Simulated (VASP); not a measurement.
# Ti5AlN6 in VASP: single point with PBE

Aim: the single point of Ti5AlN6 with PBE.

Everything below comes from runs of VASP 6.6.1. Logs are shortened: lines on timing, memory, paths and dates and some standing lists are left out, and cuts for length are marked.

## 1. The cell of the first run

The typed cell holds 12 atoms: a = 2.980 Å, b = 2.981 Å, c = 14.697 Å, α = 89.98°, β = 90.01°, γ = 120.02°.

## 2. Single point, PBE

The input, INCAR:

```
SYSTEM = Ti5AlN6
PREC = Accurate
ENCUT = 520
EDIFF = 1E-6
ISMEAR = 0
SIGMA = 0.2
LREAL = .False.
LASPH = .True.
NELM = 100
ALGO = Normal
ISIF = 2
LWAVE = .False.
LCHARG = .False.
GGA = PE
NBANDS = 58
```

The input, KPOINTS:

```
Automatic mesh
0
Gamma
  12 12 2
  0 0 0
```

The input, POSCAR:

```
Ti5AlN6
1.0
    2.9798922724     -0.0006552001     -0.0002161162
   -1.4905151484      2.5811454639      0.0006425706
   -0.0010867238      0.0030662744     14.6965065975
Ti Al N
5 1 6
Direct
   -0.0000135277     -0.0000185946     -0.0000011045
    0.6666341977      0.3333168665      0.1688254853
    0.3331815901      0.6665420678      0.3321761485
    0.6668013196      0.3334491542      0.6678259695
    0.3333897162      0.6667088389      0.8311725538
   -0.0000310104     -0.0000404525      0.5000028386
    0.3333125321      0.6666533518      0.0836584612
   -0.0000925414     -0.0000723802      0.2518604818
    0.6665586888      0.3332514281      0.4226796075
    0.3334687764      0.6667795471      0.5773193772
    0.0000945289      0.0000804712      0.7481395509
    0.6666957297      0.3333497015      0.9163406303
```

Potentials or basis: VASP PAW PBE potentials, release 64 (Ti_sv, Al, N).

Run with:

```console
cat potpaw_PBE.64/Ti_sv/POTCAR potpaw_PBE.64/Al/POTCAR potpaw_PBE.64/N/POTCAR > POTCAR
mpirun -np 1 vasp_std > vasp.out
```

OUTCAR:

```text
SYSTEM = Ti5AlN6
   PREC = Accurate
   ENCUT = 520
   EDIFF = 1E-6
   ISMEAR = 0
   LREAL = .False.
   LASPH = .True.
   NELM = 100
   ISIF = 2
   GGA = PE

 ion  position               nearest neighbor table
   1  1.000  1.000  1.000-   7 2.11  12 2.11  12 2.11   7 2.11  12 2.12   7 2.12
   2  0.667  0.333  0.169-   8 2.11   8 2.11   8 2.11   7 2.13   7 2.13   7 2.13
   3  0.333  0.667  0.332-   8 2.09   8 2.09   8 2.09   9 2.17   9 2.17   9 2.18   6 3.01   6 3.01
                             6 3.01
   4  0.667  0.333  0.668-  11 2.09  11 2.09  11 2.09  10 2.17  10 2.17  10 2.18   6 3.01   6 3.01
                             6 3.01
   5  0.333  0.667  0.831-  11 2.11  11 2.11  11 2.11  12 2.13  12 2.13  12 2.13
   6  1.000  1.000  0.500-  10 2.06   9 2.06  10 2.06   9 2.06   9 2.06  10 2.06   4 3.01   3 3.01
                             3 3.01   4 3.01   4 3.01   3 3.01
   7  0.333  0.667  0.084-   1 2.11   1 2.11   1 2.12   2 2.13   2 2.13   2 2.13
   8  1.000  1.000  0.252-   3 2.09   3 2.09   3 2.09   2 2.11   2 2.11   2 2.11
   9  0.667  0.333  0.423-   6 2.06   6 2.06   6 2.06   3 2.17   3 2.17   3 2.18
  10  0.333  0.667  0.577-   6 2.06   6 2.06   6 2.06   4 2.17   4 2.17   4 2.18
  11  0.000  0.000  0.748-   4 2.09   4 2.09   4 2.09   5 2.11   5 2.11   5 2.11
  12  0.667  0.333  0.916-   1 2.11   1 2.11   1 2.12   5 2.13   5 2.13   5 2.13

  LATTYP: Found a triclinic cell.
 ALAT       =     2.9794587429
 B/A-ratio  =     1.7319986055
 C/A-ratio  =     5.3237431664
 COS(alpha) =     0.0000119334
 COS(beta)  =     0.1881921990
 COS(gamma) =     0.8659152706

  Lattice vectors:

 A1 = (  -1.4893771240,  -2.5804902638,  -0.0004264544)
 A2 = (  -4.4692693964,  -2.5798350637,  -0.0002103382)
 A3 = (   2.9821170206,  -5.1653572022, -14.6977917387)

Analysis of symmetry for initial positions (statically):
=====================================================================
 Subroutine PRICEL returns:
 Original cell was already a primitive cell.

 Routine SETGRP: Setting up the symmetry group for a
 triclinic supercell.

 Subroutine GETGRP returns: Found  1 space group operations
 (whereof  1 operations were pure point group operations)
 out of a pool of  2 trial point group operations.

The static configuration has the point symmetry C_1 .

Analysis of symmetry for dynamics (positions and initial velocities):
=====================================================================
 Subroutine PRICEL returns:
 Original cell was already a primitive cell.

 Routine SETGRP: Setting up the symmetry group for a
 triclinic supercell.

 Subroutine GETGRP returns: Found  1 space group operations
 (whereof  1 operations were pure point group operations)
 out of a pool of  2 trial point group operations.

The dynamic configuration has the point symmetry C_1 .

 Subroutine INISYM returns: Found  1 space group operations
 (whereof  1 operations are pure point group operations),
 and found     1 'primitive' translations

----------------------------------------------------------------------------------------

                                     Primitive cell

  volume of cell :     113.0243

  direct lattice vectors                    reciprocal lattice vectors
     2.979892272 -0.000655200 -0.000216116     0.335625214  0.193811036 -0.000015619
    -1.490515148  2.581145464  0.000642571     0.000085190  0.387474105 -0.000080836
    -0.001086724  0.003066274 14.696506598     0.000004932 -0.000014091  0.068043384

  length of vectors
     2.979892352  2.980595197 14.696506958     0.387565481  0.387474123  0.068043386

  position of ions in fractional coordinates (direct lattice)
     0.999986472  0.999981405  0.999998895
     0.666634198  0.333316866  0.168825485
     0.333181590  0.666542068  0.332176148
     0.666801320  0.333449154  0.667825970
     0.333389716  0.666708839  0.831172554
     0.999968990  0.999959547  0.500002839
     0.333312532  0.666653352  0.083658461
     0.999907459  0.999927620  0.251860482
     0.666558689  0.333251428  0.422679608
     0.333468776  0.666779547  0.577319377
     0.000094529  0.000080471  0.748139551
     0.666695730  0.333349701  0.916340630

  ion indices of the primitive-cell ions
   primitive index   ion index
                 1           1
                 2           2
                 3           3
                 4           4
                 5           5
                 6           6
                 7           7
                 8           8
                 9           9
                10          10
                11          11
                12          12

----------------------------------------------------------------------------------------

 KPOINTS: Automatic mesh

Automatic generation of k-mesh.
 Grid dimensions read from file:
 generate k-points for:   12   12    2

 Generating k-lattice:

  Cartesian coordinates                     Fractional coordinates (reciprocal lattice)
     0.027968768  0.016150920 -0.000001302     0.083333333  0.000000000  0.000000000
     0.000007099  0.032289509 -0.000006736    -0.000000000  0.083333333  0.000000000
     0.000002466 -0.000007046  0.034021692     0.000000000  0.000000000  0.500000000

  Length of vectors
     0.032297123  0.032289510  0.034021693

  Shift w.r.t. Gamma in fractional coordinates (k-lattice)
     0.000000000  0.000000000  0.000000000

 Subroutine IBZKPT returns following result:
 ===========================================

 Found    148 irreducible k-points:

 Following reciprocal coordinates:
            Coordinates               Weight
  0.000000  0.000000  0.000000      1.000000
  0.083333  0.000000 -0.000000      2.000000
  0.166667 -0.000000 -0.000000      2.000000
  0.250000  0.000000  0.000000      2.000000
  0.333333  0.000000 -0.000000      2.000000
  0.416667  0.000000  0.000000      2.000000
[... 16 lines left out ...]
  0.250000  0.166667  0.000000      2.000000
  0.333333  0.166667 -0.000000      2.000000
 [... further k-points ...]
   k-points           NKPTS =    148   k-points in BZ     NKDIM =    148   number of bands    NBANDS=     58
   number of dos      NEDOS =    301   number of ions     NIONS =     12
   total plane-waves  NPLWV =  64512
   dimension x,y,z NGX =    24 NGY =   24 NGZ =  112
   dimension x,y,z NGXF=    48 NGYF=   48 NGZF=  224
   ions per type =               5   1   6
   NGX,Y,Z   is equivalent  to a cutoff of  13.39, 13.39, 12.67 a.u.
   NGXF,Y,Z  is equivalent  to a cutoff of  26.78, 26.77, 25.34 a.u.
 SYSTEM =  Ti5AlN6
   PREC   = accura    normal or accurate (medium, high low for compatibility)
   ISTART =      0    job   : 0-new  1-cont  2-samecut
   ICHARG =      2    charge: 1-file 2-atom 10-const
   ISPIN  =      1    spin polarized calculation?
   LNONCOLLINEAR =      F non collinear calculations
   LSORBIT =      F    spin-orbit coupling
   LASPH  =      T    aspherical Exc in radial PAW
   ENCUT  =  520.0 eV  38.22 Ry    6.18 a.u.   5.54  5.54 27.33*2*pi/ulx,y,z
   NELM   =    100;   NELMIN=  2; NELMDL= -5     # of ELM steps
   EDIFF  = 0.1E-05   stopping-criterion for ELM
   LREAL  =      F    real-space projection
   EDIFFG = 0.1E-04   stopping-criterion for IOM
   NSW    =      0    number of steps for IOM
   IBRION =     -1    ionic relax: 0-MD 1-quasi-New 2-CG
   NFREE  =      0    steps in history (QN), initial steepest desc. (CG)
   ISIF   =      2    stress and relaxation
   ISYM   =      2    0-nonsym 1-usesym 2-fastsym
   POTIM  = 0.5000    time-step for ionic-motion
   TEBEG  =    0.0;   TEEND  =   0.0 temperature during run
   PSTRESS=    0.0 pullay stress
   NELECT =      93.0000    total number of electrons
   NUPDOWN=      -1.0000    fix difference up-down
   EMIN   =  10.00;   EMAX   =-10.00  energy-range for DOS
   EFERMI =   0.00;   METHOD = LEGACY
   ISMEAR =     0;   SIGMA  =   0.20  broadening in eV -4-tet -1-fermi 0-gaus
   EFERMI_NEDOS =   21; number of points for ismear=-14 and -15
   IALGO  =     38    algorithm
   IMIX   =      4    mixing-type and parameters
     AMIX     =   0.40;   BMIX     =  1.00
     AMIX_MAG =   1.60;   BMIX_MAG =  1.00
  volume/ion in A,a.u.               =       9.42        63.56
  Fermi-wavevector in a.u.,A,eV,Ry     =   1.534070  2.898972 32.019549  2.353370
  Thomas-Fermi vector in A             =   2.641049
   LORBIT       =      0    0 simple, 1 ext, 2 COOP (PROOUT), +10 PAW based schemes
   GGA     = PE    functional components
   LHFCALC =     F    Hartree Fock is set to
   AEXX    =    0.0000 exact exchange contribution
   IVDW    =     0    specifies the selected vdW correction
   LEPSILON=     F    determine dielectric tensor
   LRPA    =     F    only Hartree local field effects (RPA)
 non-spin polarized calculation
 Gauss-broadening in eV      SIGMA  =   0.20
  energy-cutoff  :      520.00
  volume of cell :      113.02
 maximum number of plane-waves:      3103
 NGX is ok and might be reduce to    24
   NGX = 11   NGY = 11   NGZ = 55

 number of electron      93.0000023 magnetization

 Free energy of the ion-electron system (eV)
  ---------------------------------------------------
  ext. energy  EPLUGINS =         0.00000000
  ---------------------------------------------------
  free energy    TOTEN  =      -112.39758104 eV

  energy without entropy =     -112.30717657  energy(sigma->0) =     -112.35237880

 E-fermi :  11.3024     XC(G=0): -12.8578

 val. band max:       11.2874313004   @ k =  -0.0833   0.4167  -0.0000
 cond. band min:      11.3203199846   @ k =  -0.3333   0.1667   0.0000
 fundamental gap:      0.0328886842
 Fermi energy:        11.3024347579

 k-point     1 :       0.0000    0.0000    0.0000
  band No.  band energies     occupation
      1     -46.5352      2.00000
      2     -46.5208      2.00000
      3     -46.5134      2.00000
      4     -46.4298      2.00000
      5     -46.4205      2.00000
      6     -23.1200      2.00000
[... 50 lines left out ...]
     57      12.4680      0.00000
     58      12.6574      0.00000

 k-point     2 :       0.0833    0.0000   -0.0000
  band No.  band energies     occupation
      1     -46.5296      2.00000
      2     -46.5156      2.00000
      3     -46.5088      2.00000
      4     -46.4258      2.00000
      5     -46.4169      2.00000
      6     -23.1046      2.00000
[... 50 lines left out ...]
     57      12.6887      0.00000
     58      12.7078      0.00000

 k-point     3 :       0.1667   -0.0000   -0.0000
  band No.  band energies     occupation
      1     -46.5144      2.00000
      2     -46.5016      2.00000
      3     -46.4961      2.00000
      4     -46.4148      2.00000
      5     -46.4072      2.00000
      6     -23.0618      2.00000
[... 1216 lines left out ...]
      3     -46.4545      2.00000
      4     -46.3795      2.00000
      5     -46.3766      2.00000
      6     -23.0151      2.00000
[... 50 lines left out ...]
     57      13.5411      0.00000
     58      13.6851      0.00000

 k-point    24 :       0.3333    0.1667   -0.0000
  band No.  band energies     occupation
      1     -46.4511      2.00000
      2     -46.4430      2.00000
      3     -46.4427      2.00000
      4     -46.3701      2.00000
      5     -46.3688      2.00000
      6     -23.0759      2.00000
[... 50 lines left out ...]
     57      13.6098      0.00000
     58      13.7271      0.00000

 [... further k-points ...]

------------------------ aborting loop because EDIFF is reached ----------------------------------------

  FORCE on cell =-STRESS in cart. coord.  units (eV):
  Direction    XX          YY          ZZ          XY          YZ          ZX
  --------------------------------------------------------------------------------------
  -------------------------------------------------------------------------------------
  Total        0.3668831      0.3472859      0.2385132      0.0549293     -0.0558851      0.0173505
  in kB        5.2007543      4.9229543      3.3810456      0.7786502     -0.7921993      0.2459519
  external PRESSURE =       4.5015847 kB  Pullay stress =       0.0000000 kB

 VOLUME and BASIS-vectors are now :
 -----------------------------------------------------------------------------
  energy-cutoff  :      520.00
  volume of cell :      113.02
      direct lattice vectors                 reciprocal lattice vectors
     2.979892272 -0.000655200 -0.000216116     0.335625214  0.193811036 -0.000015619
    -1.490515148  2.581145464  0.000642571     0.000085190  0.387474105 -0.000080836
    -0.001086724  0.003066274 14.696506598     0.000004932 -0.000014091  0.068043384

 POSITION                                       TOTAL-FORCE (eV/Angst)
 -----------------------------------------------------------------------------------
      1.48828      2.58351     14.69692         0.000167      0.000389      0.000453
      1.48950      0.86042      2.48121        -0.000132     -0.000149     -0.003564
     -0.00101      1.72124      4.88219         0.000179      0.000381      0.007895
      1.48926      0.86229      9.81478         0.000186      0.000054     -0.008800
     -0.00118      1.72320     12.21569        -0.000026     -0.000164      0.004197
      1.48880      2.58192      7.34872         0.000296      0.000874     -0.000554
     -0.00051      1.72077      1.22984        -0.000066     -0.000162     -0.000347
      1.48894      2.58108      3.70190         0.000044     -0.000099      0.002077
      1.48910      0.86103      6.21198        -0.000228     -0.000803      0.028494
     -0.00077      1.72261      8.48493        -0.000333     -0.000410     -0.028113
     -0.00065      0.00250     10.99504         0.000048      0.000139     -0.002113
      1.48882      0.86280     13.46708        -0.000135     -0.000048      0.000375
 -----------------------------------------------------------------------------------
    total drift:                                0.000002     -0.000004     -0.000092

  FREE ENERGIE OF THE ION-ELECTRON SYSTEM (eV)
  ---------------------------------------------------
  free  energy   TOTEN  =      -112.3975810375 eV

  energy  without entropy=     -112.3071765711  energy(sigma->0) =     -112.35237880
```

Run time: 10 min. Hardware: 1 thread of Intel Xeon 6975P-C (Granite Rapids), shared host; peak memory 0.77 GiB.

What came out:

* Free energy: -112.3976 eV
* Pressure: 0.5 GPa
* Largest force: 0.029 eV/Å
* Band gap on the k mesh: zero (an odd number of electrons rules out a gap without spin polarisation)

Forces on the atoms (eV/Å):
```
Ti   0.000  0.000  0.000
Ti   0.000  0.000 -0.004
Ti   0.000  0.000  0.008
Ti   0.000  0.000 -0.009
Ti   0.000  0.000  0.004
Al   0.000  0.001 -0.001
N    0.000  0.000  0.000
N    0.000  0.000  0.002
N    0.000 -0.001  0.028
N    0.000  0.000 -0.028
N    0.000  0.000 -0.002
N    0.000  0.000  0.000
```

Levels at points of the mesh, in eV from the Fermi level:
```csv
k point,band 43,band 44,band 45,band 46,band 47,band 48,band 49,band 50
"(0.00, 0.00, 0.00)",-1.90,-1.89,-0.51,-0.41,-0.41,-0.04,-0.04,0.17
"(0.50, 0.00, 0.00)",-3.36,-3.04,-2.76,-1.51,-0.58,0.73,1.35,1.81
"(0.00, 0.50, 0.00)",-3.36,-3.04,-2.76,-1.51,-0.58,0.73,1.35,1.81
"(0.50, 0.50, 0.00)",-3.36,-3.03,-2.76,-1.51,-0.58,0.73,1.35,1.81
"(0.00, 0.00, 0.50)",-2.16,-2.16,-0.38,-0.38,-0.31,-0.07,-0.07,0.06
"(0.50, 0.00, 0.50)",-3.66,-2.94,-2.41,-1.80,-0.36,0.56,1.42,1.81
"(0.00, 0.50, 0.50)",-3.67,-2.94,-2.41,-1.79,-0.36,0.56,1.42,1.81
"(0.50, 0.50, 0.50)",-3.67,-2.94,-2.41,-1.80,-0.36,0.56,1.42,1.81
```

Caveat: an odd number of electrons without spin polarisation forces a metal; a magnetic or distorted state may lie lower.

The gap in the log of VASP goes by the Fermi energy; the results here count the filled bands.